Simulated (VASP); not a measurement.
Crystal: Pa.

```
Pa
1.0
    -1.97374    1.97757    1.59942
     1.97757   -1.97374    1.59942
     1.97126    1.97126   -1.59478
Pa
1
Cartesian
  0.0000 0.0000 0.0000
```

Base run:

- Program: VASP 6.6.1
- Functional: LDA
- Potentials or basis: VASP PAW LDA potentials, release 64 (Pa)
- Cutoff: 520 eV
- k mesh: 21 × 21 × 18
- Occupations: fermi-dirac, width 0.1 eV
- Spin: no spin polarisation

Its results: band gap on the k mesh none (metal or under the smearing width); pressure -8.3 GPa.

Problem. The run is repeated on the same cell with these changes: k mesh from 21 × 21 × 18 to 5 × 5 × 4. What comes out?

Solution. Band gap on the k mesh none (metal or under the smearing width); pressure -4.8 GPa.

Caveats: some runs use coarse meshes; spin-orbit coupling is left out, which moves the levels of the heavy elements.

Of two timed runs behind this (LDA single point), the shorter needed 15 s of wall time and the longer 10 min, on one MPI rank of AMD EPYC 9R45 (Zen 5). Launch command: `mpirun -np 1 vasp_std > vasp.out`. The hosts were shared with other jobs, which can slow a run.
